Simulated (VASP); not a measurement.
Computed with PBE GGA, VASP's PBE PAW potentials (set 64) (plane waves; VASP 6.6.1).

The input files of a VASP run:

File KPOINTS:
```
K-points
0
Gamma
1 1 1
```

**INCAR**
```
! general
SYSTEM =Ga35GeN36
PREC   =Normal
ENCUT  =400   ! plane-wave cut-off (eV)
LREAL  =Auto
LASPH  =.TRUE.   ! aspherical one-centre terms
ISYM   =0
NELECT =287.0

! electronic loop
EDIFF  =1E-5
NELM   =100   ! most electronic steps
NELMIN =4
ALGO   =Fast   ! Davidson, then RMM-DIIS
LMAXMIX=4   ! l cut-off of mixed one-centre charges

! smearing
ISMEAR =0   ! Gaussian
SIGMA  =0.05   ! width (eV)

! functional
GGA    =PE   ! PBE

! spin
ISPIN  =2   ! spin-polarised
MAGMOM =72*0.0139
NUPDOWN=1

! ions
IBRION =2   ! conjugate gradients
NSW    =60   ! most ionic steps
ISIF   =2   ! forces and stress, cell fixed
EDIFFG =-0.03   ! ionic stop

! output
LWAVE  =.FALSE.
LCHARG =.FALSE.
LORBIT =10
```

### POSCAR
```
Ga35GeN36
1
    4.8683178927    -8.4321738171     0.0000000000
    4.8683178927     8.4321738171     0.0000000000
    0.0000000000     0.0000000000    10.5562839806
Ga N Ge
35 36 1
Direct
  0.2222220000   0.1111110000   0.2500000000
  0.1111110000   0.2222220000   0.0000000000
  0.2222220000   0.1111110000   0.7500000000
  0.1075820000   0.2211740000   0.4992540000
  0.2161800000   0.4414330000   0.2457970000
  0.1111110000   0.5555560000   0.0000000000
  0.2260990000   0.4435850000   0.7485860000
  0.1102450000   0.5540330000   0.5045960000
  0.2222220000   0.7777780000   0.2500000000
  0.1111110000   0.8888890000   0.0000000000
  0.2222220000   0.7777780000   0.7500000000
  0.1111110000   0.8888890000   0.5000000000
  0.5555560000   0.1111110000   0.2500000000
  0.4444440000   0.2222220000   0.0000000000
  0.5555560000   0.1111110000   0.7500000000
  0.4461440000   0.2185300000   0.4976840000
  0.5575120000   0.4476160000   0.2539430000
  0.4444440000   0.5555560000   0.0000000000
  0.5498240000   0.4400290000   0.7534860000
  0.5602940000   0.7819460000   0.2489580000
  0.4444440000   0.8888890000   0.0000000000
  0.5493940000   0.7740510000   0.7528080000
  0.4446970000   0.8860930000   0.4977150000
  0.8888890000   0.1111110000   0.2500000000
  0.7777780000   0.2222220000   0.0000000000
  0.8888890000   0.1111110000   0.7500000000
  0.7777780000   0.2222220000   0.5000000000
  0.8888890000   0.4444440000   0.2500000000
  0.7777780000   0.5555560000   0.0000000000
  0.8888890000   0.4444440000   0.7500000000
  0.7758290000   0.5530480000   0.4974090000
  0.8888890000   0.7777780000   0.2500000000
  0.7777780000   0.8888890000   0.0000000000
  0.8888890000   0.7777780000   0.7500000000
  0.7772860000   0.8904000000   0.5000870000
  0.2222220000   0.1111110000   0.4385000000
  0.1111110000   0.2222220000   0.1885000000
  0.2222220000   0.1111110000   0.9385000000
  0.1111110000   0.2222220000   0.6885000000
  0.2230530000   0.4445900000   0.4340300000
  0.1111110000   0.5555560000   0.1885000000
  0.2222220000   0.4444440000   0.9385000000
  0.1111110000   0.5555560000   0.6885000000
  0.2222220000   0.7777780000   0.4385000000
  0.1111110000   0.8888890000   0.1885000000
  0.2222220000   0.7777780000   0.9385000000
  0.1111110000   0.8888890000   0.6885000000
  0.5555560000   0.1111110000   0.4385000000
  0.4444440000   0.2222220000   0.1885000000
  0.5555560000   0.1111110000   0.9385000000
  0.4444440000   0.2222220000   0.6885000000
  0.5519610000   0.4441200000   0.4357410000
  0.4444440000   0.5555560000   0.1885000000
  0.5555560000   0.4444440000   0.9385000000
  0.4470490000   0.5578830000   0.6904340000
  0.5553230000   0.7724720000   0.4391340000
  0.4444440000   0.8888890000   0.1885000000
  0.5555560000   0.7777780000   0.9385000000
  0.4444440000   0.8888890000   0.6885000000
  0.8888890000   0.1111110000   0.4385000000
  0.7777780000   0.2222220000   0.1885000000
  0.8888890000   0.1111110000   0.9385000000
  0.7777780000   0.2222220000   0.6885000000
  0.8888890000   0.4444440000   0.4385000000
  0.7777780000   0.5555560000   0.1885000000
  0.8888890000   0.4444440000   0.9385000000
  0.7777780000   0.5555560000   0.6885000000
  0.8888890000   0.7777780000   0.4385000000
  0.7777780000   0.8888890000   0.1885000000
  0.8888890000   0.7777780000   0.9385000000
  0.7777780000   0.8888890000   0.6885000000
  0.4397140000   0.5552520000   0.4992920000
```

POTCAR, in this order: Ga N Ge (PBE.64 set). Program: vasp_gam.

The run wrote:

### OSZICAR
```
...
RMM:  13    -0.440059678915E+03    0.12983E-02   -0.38163E-03   724   0.120E-01    0.740E-02
RMM:  14    -0.440059759663E+03   -0.80749E-04   -0.26679E-03   728   0.875E-02    0.518E-02
RMM:  15    -0.440059736733E+03    0.22930E-04   -0.40011E-04   751   0.393E-02    0.209E-02
RMM:  16    -0.440059757443E+03   -0.20711E-04   -0.29519E-04   718   0.306E-02    0.206E-02
RMM:  17    -0.440059749046E+03    0.83977E-05   -0.45975E-05   571   0.135E-02
   1 F= -.44005975E+03 E0= -.44004416E+03  d E =-.440060E+03  mag=     1.0000
       N       E                     dE             d eps       ncg     rms          rms(c)
DAV:   1    -0.440372140853E+03   -0.31238E+00   -0.12981E+02   776   0.276E+01    0.279E+00
RMM:   2    -0.440555983363E+03   -0.18384E+00   -0.31031E+00   724   0.377E+00    0.132E+00
RMM:   3    -0.440538575289E+03    0.17408E-01   -0.40587E-01   752   0.134E+00    0.836E-01
RMM:   4    -0.440528321209E+03    0.10254E-01   -0.10809E-01   731   0.635E-01    0.354E-01
RMM:   5    -0.440530933806E+03   -0.26126E-02   -0.35425E-02   837   0.316E-01    0.190E-01
RMM:   6    -0.440531001057E+03   -0.67251E-04   -0.42949E-03   729   0.134E-01    0.104E-01
RMM:   7    -0.440531138657E+03   -0.13760E-03   -0.11965E-03   817   0.642E-02    0.487E-02
RMM:   8    -0.440531126329E+03    0.12328E-04   -0.26826E-04   743   0.318E-02    0.271E-02
RMM:   9    -0.440531138529E+03   -0.12200E-04   -0.11411E-04   729   0.186E-02    0.135E-02
RMM:  10    -0.440531135071E+03    0.34578E-05   -0.22981E-05   478   0.943E-03
   2 F= -.44053114E+03 E0= -.44051494E+03  d E =-.471386E+00  mag=     1.0000
       N       E                     dE             d eps       ncg     rms          rms(c)
DAV:   1    -0.440608834614E+03   -0.77696E-01   -0.10833E+01   776   0.801E+00    0.787E-01
RMM:   2    -0.440623200412E+03   -0.14366E-01   -0.25226E-01   724   0.107E+00    0.372E-01
RMM:   3    -0.440622316880E+03    0.88353E-03   -0.35058E-02   768   0.380E-01    0.249E-01
RMM:   4    -0.440621150017E+03    0.11669E-02   -0.92015E-03   724   0.186E-01    0.851E-02
RMM:   5    -0.440621272558E+03   -0.12254E-03   -0.24664E-03   830   0.869E-02    0.481E-02
RMM:   6    -0.440621271763E+03    0.79555E-06   -0.49309E-04   731   0.409E-02    0.289E-02
RMM:   7    -0.440621271873E+03   -0.11082E-06   -0.82867E-05   665   0.185E-02
   3 F= -.44062127E+03 E0= -.44060514E+03  d E =-.561523E+00  mag=     1.0000
       N       E                     dE             d eps       ncg     rms          rms(c)
DAV:   1    -0.440658415205E+03   -0.37143E-01   -0.96734E+00   744   0.781E+00    0.617E-01
RMM:   2    -0.440671864361E+03   -0.13449E-01   -0.18448E-01   724   0.914E-01    0.289E-01
RMM:   3    -0.440672158221E+03   -0.29386E-03   -0.25100E-02   751   0.331E-01    0.194E-01
RMM:   4    -0.440671468417E+03    0.68980E-03   -0.60880E-03   726   0.161E-01    0.644E-02
RMM:   5    -0.440671578974E+03   -0.11056E-03   -0.14683E-03   826   0.734E-02    0.346E-02
RMM:   6    -0.440671587522E+03   -0.85486E-05   -0.21248E-04   740   0.304E-02    0.187E-02
RMM:   7    -0.440671590666E+03   -0.31436E-05   -0.42272E-05   540   0.137E-02
   4 F= -.44067159E+03 E0= -.44065574E+03  d E =-.503188E-01  mag=     1.0000
       N       E                     dE             d eps       ncg     rms          rms(c)
DAV:   1    -0.440671615232E+03   -0.27710E-04   -0.63882E-03   816   0.200E-01    0.169E-02
RMM:   2    -0.440671625597E+03   -0.10364E-04   -0.12912E-04   705   0.241E-02    0.727E-03
RMM:   3    -0.440671626704E+03   -0.11079E-05   -0.20020E-05   456   0.933E-03    0.511E-03
RMM:   4    -0.440671626618E+03    0.86106E-07   -0.42673E-06   434   0.426E-03
   5 F= -.44067163E+03 E0= -.44065578E+03  d E =-.503547E-01  mag=     1.0000
       N       E                     dE             d eps       ncg     rms          rms(c)
DAV:   1    -0.440681470145E+03   -0.98434E-02   -0.22372E+00   744   0.381E+00    0.253E-01
RMM:   2    -0.440684293654E+03   -0.28235E-02   -0.37700E-02   724   0.416E-01    0.112E-01
RMM:   3    -0.440684571485E+03   -0.27783E-03   -0.59688E-03   781   0.158E-01    0.861E-02
RMM:   4    -0.440684406694E+03    0.16479E-03   -0.11011E-03   730   0.723E-02    0.253E-02
RMM:   5    -0.440684419886E+03   -0.13192E-04   -0.24424E-04   813   0.323E-02    0.137E-02
RMM:   6    -0.440684422143E+03   -0.22564E-05   -0.48098E-05   572   0.139E-02
   6 F= -.44068442E+03 E0= -.44066872E+03  d E =-.127955E-01  mag=     1.0000
       N       E                     dE             d eps       ncg     rms          rms(c)
DAV:   1    -0.440685401259E+03   -0.98137E-03   -0.63457E-01   808   0.203E+00    0.136E-01
RMM:   2    -0.440686211173E+03   -0.80991E-03   -0.10715E-02   724   0.222E-01    0.606E-02
RMM:   3    -0.440686294936E+03   -0.83763E-04   -0.17254E-03   784   0.845E-02    0.462E-02
RMM:   4    -0.440686249732E+03    0.45204E-04   -0.31117E-04   730   0.386E-02    0.141E-02
RMM:   5    -0.440686253514E+03   -0.37823E-05   -0.67572E-05   661   0.174E-02
   7 F= -.44068625E+03 E0= -.44067063E+03  d E =-.146269E-01  mag=     1.0000
       N       E                     dE             d eps       ncg     rms          rms(c)
DAV:   1    -0.440689236465E+03   -0.29867E-02   -0.10808E+00   744   0.264E+00    0.188E-01
RMM:   2    -0.440690665779E+03   -0.14293E-02   -0.18587E-02   724   0.298E-01    0.870E-02
RMM:   3    -0.440690796450E+03   -0.13067E-03   -0.29659E-03   781   0.112E-01    0.610E-02
RMM:   4    -0.440690720748E+03    0.75702E-04   -0.50682E-04   730   0.492E-02    0.211E-02
RMM:   5    -0.440690729348E+03   -0.85996E-05   -0.15247E-04   780   0.241E-02    0.980E-03
RMM:   6    -0.440690730403E+03   -0.10550E-05   -0.20934E-05   460   0.994E-03
   8 F= -.44069073E+03 E0= -.44067497E+03  d E =-.447689E-02  mag=     1.0000
       N       E                     dE             d eps       ncg     rms          rms(c)
DAV:   1    -0.440690754237E+03   -0.24889E-04   -0.99630E-03   856   0.253E-01    0.187E-02
RMM:   2    -0.440690768774E+03   -0.14538E-04   -0.17849E-04   720   0.292E-02    0.889E-03
RMM:   3    -0.440690770332E+03   -0.15576E-05   -0.28597E-05   493   0.113E-02    0.608E-03
RMM:   4    -0.440690770014E+03    0.31787E-06   -0.57670E-06   434   0.514E-03
   9 F= -.44069077E+03 E0= -.44067500E+03  d E =-.451650E-02  mag=     1.0000
       N       E                     dE             d eps       ncg     rms          rms(c)
DAV:   1    -0.440691953411E+03   -0.11831E-02   -0.35234E-01   744   0.151E+00    0.109E-01
RMM:   2    -0.440692419010E+03   -0.46560E-03   -0.61225E-03   724   0.174E-01    0.522E-02
RMM:   3    -0.440692473085E+03   -0.54075E-04   -0.10254E-03   795   0.652E-02    0.380E-02
RMM:   4    -0.440692446334E+03    0.26751E-04   -0.18273E-04   728   0.298E-02    0.126E-02
RMM:   5    -0.440692447035E+03   -0.70127E-06   -0.35692E-05   512   0.133E-02
  10 F= -.44069245E+03 E0= -.44067671E+03  d E =-.167702E-02  mag=     1.0000
       N       E                     dE             d eps       ncg     rms          rms(c)
DAV:   1    -0.440692452504E+03   -0.61703E-05   -0.29253E-03   872   0.138E-01    0.118E-02
RMM:   2    -0.440692458689E+03   -0.61852E-05   -0.70334E-05   673   0.193E-02    0.650E-03
RMM:   3    -0.440692459126E+03   -0.43715E-06   -0.97410E-06   436   0.713E-03    0.468E-03
RMM:   4    -0.440692458973E+03    0.15290E-06   -0.24215E-06   405   0.328E-03
  11 F= -.44069246E+03 E0= -.44067673E+03  d E =-.168896E-02  mag=     1.0000
       N       E                     dE             d eps       ncg     rms          rms(c)
DAV:   1    -0.440692828159E+03   -0.36903E-03   -0.12280E-01   744   0.898E-01    0.672E-02
RMM:   2    -0.440692994394E+03   -0.16623E-03   -0.21823E-03   724   0.104E-01    0.317E-02
RMM:   3    -0.440693009260E+03   -0.14866E-04   -0.35347E-04   783   0.389E-02    0.213E-02
RMM:   4    -0.440693000471E+03    0.87889E-05   -0.60594E-05   687   0.171E-02
  12 F= -.44069300E+03 E0= -.44067731E+03  d E =-.541498E-03  mag=     1.0000
```

OUTCAR:
```
------------------------ aborting loop because EDIFF is reached ----------------------------------------
  FORCE on cell =-STRESS in cart. coord.  units (eV):
  Direction    XX          YY          ZZ          XY          YZ          ZX
  --------------------------------------------------------------------------------------
  Total      -28.4844661    -28.0945078    -35.9134716      0.0017161      0.0169105     -0.0135540
  in kB      -52.6573654    -51.9364751    -66.3908809      0.0031724      0.0312614     -0.0250565
  external PRESSURE =     -56.9949071 kB  Pullay stress =       0.0000000 kB
  volume of cell :      866.68
      direct lattice vectors                 reciprocal lattice vectors
     4.868317893 -8.432173817  0.000000000     0.102704879 -0.059296690  0.000000000
     4.868317893  8.432173817  0.000000000     0.102704879  0.059296690  0.000000000
     0.000000000  0.000000000 10.556283981     0.000000000  0.000000000  0.094730305
  FREE ENERGIE OF THE ION-ELECTRON SYSTEM (eV)
  ---------------------------------------------------
  free  energy   TOTEN  =      -440.6930004710 eV

  energy  without entropy=     -440.6616136467  energy(sigma->0) =     -440.67730706

 total charge

# of ion       s       p       d       tot
------------------------------------------
    1        0.982   1.334   0.353   2.670
    2        0.982   1.328   0.350   2.660
    3        0.983   1.335   0.353   2.671
    4        0.980   1.318   0.347   2.644
    5        0.982   1.327   0.350   2.659
    6        0.982   1.328   0.350   2.660
    7        0.983   1.326   0.349   2.658
    8        0.980   1.318   0.347   2.644
    9        0.982   1.334   0.353   2.670
   10        0.983   1.335   0.352   2.669
   11        0.982   1.335   0.353   2.670
   12        0.982   1.338   0.354   2.673
   13        0.982   1.334   0.353   2.669
   14        0.982   1.328   0.350   2.660
   15        0.983   1.334   0.352   2.669
   16        0.980   1.318   0.347   2.645
   17        0.982   1.328   0.350   2.660
   18        0.984   1.342   0.356   2.682
   19        0.983   1.326   0.349   2.657
   20        0.982   1.328   0.350   2.659
   21        0.982   1.328   0.350   2.659
   22        0.983   1.326   0.349   2.657
   23        0.980   1.318   0.347   2.645
   24        0.982   1.334   0.353   2.669
   25        0.983   1.333   0.352   2.668
   26        0.983   1.335   0.353   2.670
   27        0.982   1.335   0.354   2.671
   28        0.982   1.334   0.353   2.670
   29        0.982   1.328   0.350   2.660
   30        0.983   1.335   0.352   2.670
   31        0.980   1.318   0.347   2.645
   32        0.982   1.334   0.353   2.669
   33        0.982   1.328   0.350   2.660
   34        0.982   1.335   0.353   2.670
   35        0.980   1.318   0.347   2.645
   36        1.230   2.446   0.000   3.676
   37        1.230   2.441   0.000   3.671
   38        1.231   2.440   0.000   3.671
   39        1.230   2.444   0.000   3.674
   40        1.233   2.437   0.000   3.670
   41        1.230   2.441   0.000   3.671
   42        1.230   2.440   0.000   3.670
   43        1.230   2.444   0.000   3.674
   44        1.230   2.446   0.000   3.676
   45        1.230   2.443   0.000   3.673
   46        1.231   2.440   0.000   3.671
   47        1.230   2.442   0.000   3.672
   48        1.229   2.441   0.000   3.670
   49        1.230   2.441   0.000   3.671
   50        1.231   2.440   0.000   3.671
   51        1.230   2.445   0.000   3.675
   52        1.233   2.437   0.000   3.670
   53        1.229   2.450   0.000   3.679
   54        1.230   2.440   0.000   3.670
   55        1.234   2.438   0.000   3.672
   56        1.233   2.437   0.000   3.670
   57        1.230   2.441   0.000   3.671
   58        1.230   2.440   0.000   3.670
   59        1.230   2.444   0.000   3.674
   60        1.229   2.441   0.000   3.670
   61        1.231   2.442   0.000   3.672
   62        1.231   2.440   0.000   3.671
   63        1.230   2.441   0.000   3.671
   64        1.229   2.441   0.000   3.670
   65        1.230   2.441   0.000   3.671
   66        1.231   2.440   0.000   3.671
   67        1.230   2.444   0.000   3.674
   68        1.230   2.446   0.000   3.676
   69        1.230   2.441   0.000   3.671
   70        1.231   2.440   0.000   3.671
   71        1.230   2.444   0.000   3.674
   72        1.002   1.228   0.267   2.497
--------------------------------------------------
tot         79.663 135.659  12.544 227.867

 magnetization (x)

# of ion       s       p       d       tot
------------------------------------------
    1       -0.001   0.000   0.004   0.003
    2       -0.002  -0.000   0.005   0.003
    3       -0.001  -0.001   0.004   0.002
    4       -0.001  -0.001   0.002   0.001
    5       -0.001   0.000   0.003   0.002
    6       -0.002  -0.000   0.005   0.003
    7       -0.001  -0.001   0.003   0.001
    8       -0.001  -0.001   0.002   0.001
    9       -0.001   0.000   0.004   0.003
...
```
(Selected blocks of OUTCAR.)

### CONTCAR
```
Ga35GeN36
   1.00000000000000
     4.8683178927000004   -8.4321738171000007    0.0000000000000000
     4.8683178927000004    8.4321738171000007    0.0000000000000000
     0.0000000000000000    0.0000000000000000   10.5562839805999999
  Ga              N               Ge
    35    36     1
Direct
     0.2220372399276923    0.1109053691859163    0.2497859885236810
     0.1111722542648140    0.2221704750005690    0.9998942168964541
     0.2216676225665442    0.1101773287683163    0.7505274213241193
     0.1101163869519641    0.2194670664094361    0.5007506883549436
     0.2227620040415689    0.4448234598725798    0.2483605189863183
     0.1111384535298965    0.5555148060221059    0.9999617411540888
     0.2195529898570868    0.4428365926807425    0.7495842905887996
     0.1101633634587378    0.5570476588138203    0.5010545871187629
     0.2220962938286919    0.7777849733308726    0.2499752006028877
     0.1110880579204437    0.8888263248942193    0.0002948480337586
     0.2218719838024171    0.7777325481737954    0.7506612740311494
     0.1107646367948594    0.8884918027557036    0.5000639041703786
     0.5558694240775991    0.1112877520401693    0.2498620873495362
     0.4443585379445031    0.2222708777299616    0.0001431255100047
     0.5554741520951771    0.1108534436189067    0.7505967506878964
     0.4422020878899598    0.2191792351608726    0.5009394468064274
     0.5549200970618484    0.4447392478557641    0.2485857266933794
     0.4443494164676217    0.5554503113719137    0.9995157109903041
     0.5561461702951750    0.4427562437084391    0.7495863391800199
     0.5551867763636549    0.7768652049034876    0.2485827912421054
     0.4444177657515917    0.8887482159402745    0.0002958753627980
     0.5562036943835927    0.7795967529422055    0.7496397691780405
     0.4425375207604833    0.8888348370698970    0.5008485201291668
     0.8885978617479476    0.1110974900753356    0.2497067648004920
     0.7777472020797398    0.2222173546340382    0.0000078936038883
     0.8885963375904679    0.1109669641766605    0.7505278627808607
     0.7776158984766304    0.2219776363274063    0.5006224238850828
     0.8885728477884897    0.4442348512664644    0.2498060656543591
     0.7775178996493731    0.5554523207635230    0.0002544171438566
     0.8884867530162220    0.4441115967465037    0.7505942130739427
     0.7793995481713760    0.5568590745649975    0.5009424653771529
     0.8890812509959168    0.7779636323809110    0.2500544625796120
     0.7775651299771982    0.8886993506681972    0.9999345977762364
     0.8888908886841047    0.7775578670061237    0.7506814920425730
     0.7795314889547837    0.8887912212864711    0.5011327206258295
     0.2217584826247011    0.1105281157876615    0.4379324115618787
     0.1112671451599779    0.2228128854871071    0.1886826689614235
     0.2222271537969397    0.1110423309483481    0.9384407623193526
     0.1108445066379751    0.2216456196255847    0.6881608310126035
     0.2291970725537595    0.4478509657836352    0.4403639602426185
     0.1111674017817542    0.5551931590497714    0.1886956454360217
     0.2226999255739574    0.4446119125288884    0.9370081239528452
     0.1108367994564337    0.5554037798093769    0.6884311259910889
     0.2219116130086908    0.7774586091750204    0.4380850289589862
     0.1111210399772642    0.8888223052425182    0.1883038838194298
     0.2222994677773907    0.7776896673724346    0.9385215897436444
     0.1106567261804461    0.8883596814946532    0.6882617240518285
     0.5554883468390713    0.1107274125616203    0.4381929371749370
     0.4447611190031914    0.2228409390131786    0.1888485382725435
     0.5552449728343929    0.1108761481592788    0.9385937049523979
     0.4439270603061563    0.2215565125720422    0.6882970356788237
     0.5512186818264302    0.4474971607664010    0.4404831420227694
     0.4441952616344962    0.5554428143220473    0.1875490871787568
     0.5551119372729464    0.4446145758019045    0.9370558279473782
     0.4439629521544620    0.5550264641769816    0.6815000283685241
     0.5513929623353185    0.7695352657154869    0.4404398201998815
     0.4448048253882647    0.8885541564679902    0.1889988194101389
     0.5550417142524470    0.7769844605564834    0.9371039521185989
     0.4440972531683599    0.8885669330875459    0.6882091249335702
     0.8883502010394710    0.1106445424214397    0.4381233990242032
     0.7777946278787302    0.2222847007057777    0.1880890930587148
     0.8889027972332586    0.1109228564649938    0.9384206841501361
     0.7775468140195297    0.2220030399044914    0.6885535057154946
     0.8883932557541895    0.4440030094455198    0.4381729732636722
     0.7769552315053557    0.5552810008500494    0.1889796248549021
     0.8888563360321758    0.4446702939071340    0.9385154014966471
     0.7773747657503274    0.5553431261121583    0.6883166702215842
     0.8885653907861943    0.7774498624105901    0.4381719181654158
     0.7770771307848597    0.8885045955825892    0.1886827138637157
     0.8886465023798199    0.7775493820539592    0.9386361597342352
     0.7774521073621339    0.8884859864742779    0.6884941994583987
     0.4437803807609387    0.5547368400144571    0.4998616804238691
```

At this cut-off the stress carries a Pulay error, which pulls relaxed volumes low. The cell is charged, with a uniform compensating background: its total energy is uncorrected, and its pressure depends on the arbitrary zero of the potential, so the large negative pressure printed here is no physical stress of the defect. The supercell is sampled at Γ alone, which is coarse: total energies, pressure and levels can be off, energies of defects by several tenths of an eV.

The cell is a supercell with a defect, built from GaN (wurtzite): Ge_Ga, charge +2. Ge on a Ga site is a donor with one electron to give, so the second electron is taken from the valence band: the unpaired spin is spread over the N atoms, with none on Ge. This is Ge_Ga in charge +1 plus a delocalised hole, not a true +2 state of the defect.
